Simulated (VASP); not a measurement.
Method: PBE GGA, VASP's PBE PAW potentials (set 64) (plane waves; VASP).

Input for VASP

**INCAR**
```
SYSTEM=Pt(110) slab
PREC=Normal; ENCUT=400; LREAL=.FALSE.
LASPH=.TRUE.
EDIFF=1E-5; NELM=100; NELMIN=4
ALGO=Normal; LMAXMIX=6
ISMEAR=1; SIGMA=0.1
GGA=PE
IBRION=2; NSW=50; ISIF=2
EDIFFG=-0.03
LWAVE=.TRUE.; LCHARG=.FALSE.
DIPOL=0.5 0.5 0.5
LDIPOL=.TRUE.; IDIPOL=3
```

### POSCAR
```
Pt(110) slab
1.0
  2.8048974085   0.0000000000   0.0000000000
  0.0000000000   3.9667233584   0.0000000000
  0.0000000000   0.0000000000  32.0081697767
Pt
12
Cart
  0.0000000000   0.0000000000   8.2906281029
  1.4024487043   1.9833616792   9.6930660616
  0.0000000000   0.0000000000  11.0955040204
  1.4024487043   1.9833616792  12.4979739873
  0.0000000000   0.0000000000  13.9004119461
  1.4024487043   1.9833616792  15.3028499049
  0.0000000000   0.0000000000  16.7053198718
  1.4024487043   1.9833616792  18.1077578306
  0.0000000000   0.0000000000  19.5101957894
  1.4024487043   1.9833616792  20.9126657563
  0.0000000000   0.0000000000  22.3151037151
  1.4024487043   1.9833616792  23.7175416738
```

KPOINTS:
```
Regular mesh
0
G
10 7 1
```

POTCAR, in this order: Pt (PBE.64 set). Program: vasp_std.

The run wrote:

File OSZICAR:
```
...
DAV:   3    -0.706011372029E+02    0.96595E+00   -0.15101E+00  3960   0.641E+00    0.320E+00
DAV:   4    -0.705432281533E+02    0.57909E-01   -0.14991E-01  4112   0.195E+00    0.202E+00
DAV:   5    -0.705244719324E+02    0.18756E-01   -0.88985E-02  3976   0.136E+00    0.103E+00
DAV:   6    -0.705182379253E+02    0.62340E-02   -0.25508E-02  3736   0.917E-01    0.560E-01
DAV:   7    -0.705185469228E+02   -0.30900E-03   -0.70453E-03  3808   0.333E-01    0.398E-01
DAV:   8    -0.705177171070E+02    0.82982E-03   -0.32633E-03  3768   0.296E-01    0.222E-01
DAV:   9    -0.705174715426E+02    0.24556E-03   -0.11490E-03  3768   0.165E-01    0.150E-01
DAV:  10    -0.705173032481E+02    0.16829E-03   -0.24958E-04  3840   0.760E-02    0.103E-01
DAV:  11    -0.705172775975E+02    0.25651E-04   -0.36693E-05  2536   0.316E-02    0.858E-02
DAV:  12    -0.705172591716E+02    0.18426E-04   -0.18936E-05  2112   0.251E-02    0.680E-02
DAV:  13    -0.705172376364E+02    0.21535E-04   -0.57587E-05  2944   0.378E-02    0.187E-02
DAV:  14    -0.705172368633E+02    0.77305E-06   -0.61777E-06  1960   0.113E-02
   2 F= -.70517237E+02 E0= -.70520209E+02  d E =-.126851E+00
       N       E                     dE             d eps       ncg     rms          rms(c)
DAV:   1    -0.705028188747E+02    0.14419E-01   -0.89058E+01  3456   0.276E+01    0.207E+00
DAV:   2    -0.729933275915E+02   -0.24905E+01   -0.95028E+00  3888   0.135E+01    0.157E+01
DAV:   3    -0.708263362081E+02    0.21670E+01   -0.22984E+00  3992   0.952E+00    0.549E+00
DAV:   4    -0.706862473634E+02    0.14009E+00   -0.38506E-01  4056   0.320E+00    0.405E+00
DAV:   5    -0.706029173390E+02    0.83330E-01   -0.39455E-01  4016   0.275E+00    0.139E+00
DAV:   6    -0.705877954344E+02    0.15122E-01   -0.60610E-02  3720   0.142E+00    0.693E-01
DAV:   7    -0.705886255889E+02   -0.83015E-03   -0.30611E-02  3776   0.737E-01    0.732E-01
DAV:   8    -0.705871046917E+02    0.15209E-02   -0.11224E-02  3768   0.547E-01    0.349E-01
DAV:   9    -0.705869740959E+02    0.13060E-03   -0.32541E-03  3752   0.287E-01    0.347E-01
DAV:  10    -0.705861366541E+02    0.83744E-03   -0.86043E-04  3816   0.148E-01    0.228E-01
DAV:  11    -0.705858830124E+02    0.25364E-03   -0.26715E-04  4112   0.701E-02    0.160E-01
DAV:  12    -0.705857730500E+02    0.10996E-03   -0.69269E-05  2512   0.377E-02    0.119E-01
DAV:  13    -0.705856815423E+02    0.91508E-04   -0.12984E-04  3736   0.611E-02    0.627E-02
DAV:  14    -0.705856600911E+02    0.21451E-04   -0.28313E-05  2168   0.277E-02    0.464E-02
DAV:  15    -0.705856457241E+02    0.14367E-04   -0.28493E-05  2064   0.228E-02    0.179E-02
DAV:  16    -0.705856448747E+02    0.84937E-06   -0.14780E-05  2008   0.158E-02
   3 F= -.70585645E+02 E0= -.70588445E+02  d E =-.195259E+00
       N       E                     dE             d eps       ncg     rms          rms(c)
DAV:   1    -0.705856289053E+02    0.16819E-04   -0.10932E-01  3504   0.966E-01    0.710E-02
DAV:   2    -0.705892028776E+02   -0.35740E-02   -0.13050E-02  3856   0.463E-01    0.746E-01
DAV:   3    -0.705859279866E+02    0.32749E-02   -0.67775E-03  3968   0.346E-01    0.171E-01
DAV:   4    -0.705858324808E+02    0.95506E-04   -0.36244E-04  4000   0.955E-02    0.134E-01
DAV:   5    -0.705857443228E+02    0.88158E-04   -0.30224E-04  3792   0.743E-02    0.507E-02
DAV:   6    -0.705857379780E+02    0.63447E-05   -0.63851E-05  3176   0.471E-02
   4 F= -.70585738E+02 E0= -.70588538E+02  d E =-.195352E+00
       N       E                     dE             d eps       ncg     rms          rms(c)
DAV:   1    -0.705890846072E+02   -0.33403E-02   -0.52294E+00  3472   0.692E+00    0.309E-01
DAV:   2    -0.706074350731E+02   -0.18350E-01   -0.10287E-01  3752   0.133E+00    0.150E+00
DAV:   3    -0.705957584924E+02    0.11677E-01   -0.27359E-02  3880   0.691E-01    0.397E-01
DAV:   4    -0.705955758802E+02    0.18261E-03   -0.33393E-03  3952   0.272E-01    0.364E-01
DAV:   5    -0.705952248340E+02    0.35105E-03   -0.62662E-03  3920   0.403E-01    0.346E-01
DAV:   6    -0.705953135867E+02   -0.88753E-04   -0.39907E-03  3872   0.291E-01    0.336E-01
DAV:   7    -0.705947089447E+02    0.60464E-03   -0.10583E-03  3840   0.153E-01    0.144E-01
DAV:   8    -0.705945815430E+02    0.12740E-03   -0.44362E-04  3832   0.885E-02    0.239E-02
DAV:   9    -0.705945766667E+02    0.48763E-05   -0.33715E-05  2392   0.269E-02
   5 F= -.70594577E+02 E0= -.70597812E+02  d E =-.883869E-02
       N       E                     dE             d eps       ncg     rms          rms(c)
DAV:   1    -0.705946646998E+02   -0.83157E-04   -0.46134E-01  3472   0.205E+00    0.102E-01
DAV:   2    -0.705963581918E+02   -0.16935E-02   -0.93981E-03  3736   0.401E-01    0.461E-01
DAV:   3    -0.705953202809E+02    0.10379E-02   -0.19420E-03  3840   0.189E-01    0.157E-01
DAV:   4    -0.705952029191E+02    0.11736E-03   -0.32973E-04  3976   0.745E-02    0.806E-02
DAV:   5    -0.705952393410E+02   -0.36422E-04   -0.42129E-04  3824   0.107E-01    0.124E-01
DAV:   6    -0.705952312496E+02    0.80915E-05   -0.34213E-04  3800   0.910E-02    0.102E-01
DAV:   7    -0.705951790230E+02    0.52227E-04   -0.81533E-05  2584   0.435E-02    0.506E-02
DAV:   8    -0.705951651088E+02    0.13914E-04   -0.43928E-05  2176   0.276E-02    0.837E-03
DAV:   9    -0.705951652995E+02   -0.19069E-06   -0.36168E-06  1896   0.844E-03
   6 F= -.70595165E+02 E0= -.70598503E+02  d E =-.942732E-02
       N       E                     dE             d eps       ncg     rms          rms(c)
DAV:   1    -0.705951652929E+02   -0.18413E-06   -0.58650E-03  3472   0.232E-01    0.159E-02
DAV:   2    -0.705951736693E+02   -0.83764E-05   -0.77688E-05  3616   0.361E-02    0.103E-02
DAV:   3    -0.705951960144E+02   -0.22345E-04   -0.93340E-05  2168   0.417E-02    0.670E-02
DAV:   4    -0.705951772890E+02    0.18725E-04   -0.32664E-05  2112   0.241E-02    0.299E-02
DAV:   5    -0.705951758724E+02    0.14166E-05   -0.74735E-06  1880   0.145E-02
   7 F= -.70595176E+02 E0= -.70598522E+02  d E =-.943789E-02
       N       E                     dE             d eps       ncg     rms          rms(c)
DAV:   1    -0.705955535976E+02   -0.37631E-03   -0.52222E-01  3456   0.217E+00    0.126E-01
DAV:   2    -0.706027334459E+02   -0.71798E-02   -0.28615E-02  3760   0.692E-01    0.106E+00
DAV:   3    -0.705970572520E+02    0.56762E-02   -0.93049E-03  3800   0.403E-01    0.391E-01
DAV:   4    -0.705961933877E+02    0.86386E-03   -0.30073E-03  4088   0.226E-01    0.141E-01
DAV:   5    -0.705961064913E+02    0.86896E-04   -0.31447E-04  3744   0.910E-02    0.709E-02
DAV:   6    -0.705961380491E+02   -0.31558E-04   -0.25141E-04  3824   0.771E-02    0.108E-01
DAV:   7    -0.705961739564E+02   -0.35907E-04   -0.11819E-04  3408   0.564E-02    0.122E-01
DAV:   8    -0.705960941017E+02    0.79855E-04   -0.20587E-04  2360   0.614E-02    0.221E-02
DAV:   9    -0.705960928647E+02    0.12370E-05   -0.11801E-05  1984   0.159E-02
   8 F= -.70596093E+02 E0= -.70599425E+02  d E =-.916992E-03
       N       E                     dE             d eps       ncg     rms          rms(c)
DAV:   1    -0.705960194325E+02    0.74669E-04   -0.26129E-01  3456   0.153E+00    0.958E-02
DAV:   2    -0.706003494545E+02   -0.43300E-02   -0.16962E-02  3768   0.531E-01    0.825E-01
DAV:   3    -0.705969391606E+02    0.34103E-02   -0.53450E-03  3824   0.305E-01    0.319E-01
DAV:   4    -0.705964063478E+02    0.53281E-03   -0.18383E-03  4008   0.184E-01    0.152E-01
DAV:   5    -0.705963062241E+02    0.10012E-03   -0.24684E-04  3728   0.779E-02    0.663E-02
DAV:   6    -0.705963108640E+02   -0.46399E-05   -0.11393E-04  3760   0.543E-02    0.755E-02
DAV:   7    -0.705963342385E+02   -0.23375E-04   -0.52750E-05  2432   0.375E-02    0.894E-02
DAV:   8    -0.705962940040E+02    0.40235E-04   -0.91342E-05  2176   0.419E-02    0.230E-02
DAV:   9    -0.705962922939E+02    0.17101E-05   -0.74435E-06  1920   0.130E-02
   9 F= -.70596292E+02 E0= -.70599609E+02  d E =-.111642E-02
```

### OUTCAR
```
------------------------ aborting loop because EDIFF is reached ----------------------------------------
  FORCE on cell =-STRESS in cart. coord.  units (eV):
  Direction    XX          YY          ZZ          XY          YZ          ZX
  --------------------------------------------------------------------------------------
  Total       -5.2699732     -0.7806244     -1.0215904      0.0000000      0.0000000      0.0000000
  in kB      -23.7087823     -3.5119066     -4.5959750      0.0000000      0.0000000      0.0000000
  external PRESSURE =     -10.6055546 kB  Pullay stress =       0.0000000 kB
  volume of cell :      356.13
      direct lattice vectors                 reciprocal lattice vectors
     2.804897409  0.000000000  0.000000000     0.356519278  0.000000000  0.000000000
     0.000000000  3.966723358  0.000000000     0.000000000  0.252097237  0.000000000
     0.000000000  0.000000000 32.008169777     0.000000000  0.000000000  0.031242024
 POSITION                                       TOTAL-FORCE (eV/Angst)
 -----------------------------------------------------------------------------------
      0.00000      0.00000      8.41185         0.000000      0.000000      0.010373
      1.40245      1.98336      9.58356         0.000000      0.000000      0.026160
      0.00000      0.00000     11.11564         0.000000      0.000000      0.019677
      1.40245      1.98336     12.48619         0.000000      0.000000      0.022210
      0.00000      0.00000     13.89445         0.000000      0.000000     -0.001450
      1.40245      1.98336     15.31174         0.000000      0.000000      0.018719
      0.00000      0.00000     16.69643         0.000000      0.000000     -0.018719
      1.40245      1.98336     18.11372         0.000000      0.000000      0.001450
      0.00000      0.00000     19.52198         0.000000      0.000000     -0.022210
      1.40245      1.98336     20.89253         0.000000      0.000000     -0.019677
      0.00000      0.00000     22.42461         0.000000      0.000000     -0.026160
      1.40245      1.98336     23.59632         0.000000      0.000000     -0.010373
 -----------------------------------------------------------------------------------
    total drift:                                0.000000     -0.000000     -0.000000
  FREE ENERGIE OF THE ION-ELECTRON SYSTEM (eV)
  ---------------------------------------------------
  free  energy   TOTEN  =       -70.5962922939 eV

  energy  without entropy=      -70.6062414338  energy(sigma->0) =      -70.59960867

 reached required accuracy - stopping structural energy minimisation
```
(Selected blocks of OUTCAR.)

CONTCAR:
```
Pt(110) slab
   1.00000000000000
     2.8048974085000000    0.0000000000000000    0.0000000000000000
     0.0000000000000000    3.9667233583999999    0.0000000000000000
     0.0000000000000000    0.0000000000000000   32.0081697767000009
  Pt
    12
Direct
     0.0000000000000000    0.0000000000000000    0.2628033387273206
     0.5000000000000000    0.5000000000000000    0.2994096631384058
     0.0000000000000000    0.0000000000000000    0.3472751410332021
     0.5000000000000000    0.5000000000000000    0.3900939402020184
     0.0000000000000000    0.0000000000000000    0.4340908671145859
     0.5000000000000000    0.5000000000000000    0.4783695990399199
     0.0000000000000000    0.0000000000000000    0.5216304009600801
     0.5000000000000000    0.5000000000000000    0.5659091328854141
     0.0000000000000000    0.0000000000000000    0.6099060597979815
     0.5000000000000000    0.5000000000000000    0.6527248589667980
     0.0000000000000000    0.0000000000000000    0.7005903368615942
     0.5000000000000000    0.5000000000000000    0.7371966612726792
```

OUTCAR:
```
 val. band max:        3.0293811177   @ k =   0.1000   0.4286   0.0000

 cond. band min:       3.0447257339   @ k =   0.4000   0.1429   0.0000


 Fermi energy:         3.0429502361

 k-point     1 :       0.0000    0.0000    0.0000
  band No.  band energies     occupation
      1      -6.6014      2.00000
      2      -6.1178      2.00000
      3      -5.4124      2.00000
      4      -4.5674      2.00000
      5      -3.6679      2.00000
      6      -3.5255      2.00000
      7      -3.2705      2.00000
      8      -3.0938      2.00000
      9      -2.9844      2.00000
     10      -2.7604      2.00000
     11      -2.7076      2.00000
     12      -2.6545      2.00000
     13      -2.3499      2.00000
     14      -2.2080      2.00000
     15      -2.0222      2.00000
     16      -1.4159      2.00000
     17      -1.4100      2.00000
     18      -1.2453      2.00000
     19      -1.2092      2.00000
     20      -0.9623      2.00000
     21      -0.9420      2.00000
     22      -0.8329      2.00000
     23      -0.8048      2.00000
     24      -0.6602      2.00000
     25      -0.6284      2.00000
     26      -0.4753      2.00000
     27      -0.4392      2.00000
     28      -0.4031      2.00000
     29      -0.3313      2.00000
     30      -0.2540      2.00000
     31      -0.2407      2.00000
     32      -0.1185      2.00000
     33      -0.0822      2.00000
     34       0.1724      2.00000
     35       0.2598      2.00000
     36       0.2653      2.00000
     37       0.3764      2.00000
     38       0.5699      2.00000
     39       0.5933      2.00000
     40       0.7255      2.00000
     41       0.7951      2.00000
     42       1.0376      2.00000
     43       1.1241      2.00000
     44       1.1270      2.00000
     45       1.1625      2.00000
     46       1.3058      2.00000
     47       1.4333      2.00000
     48       1.5146      2.00000
     49       1.5405      2.00000
     50       1.5955      2.00000
     51       1.6527      2.00000
...
```

Unless said otherwise, spin-orbit coupling is left out, though it shifts the bands of the heavy elements here.

The cell is a thin slab with vacuum, built from Pt (fcc): (110) face.
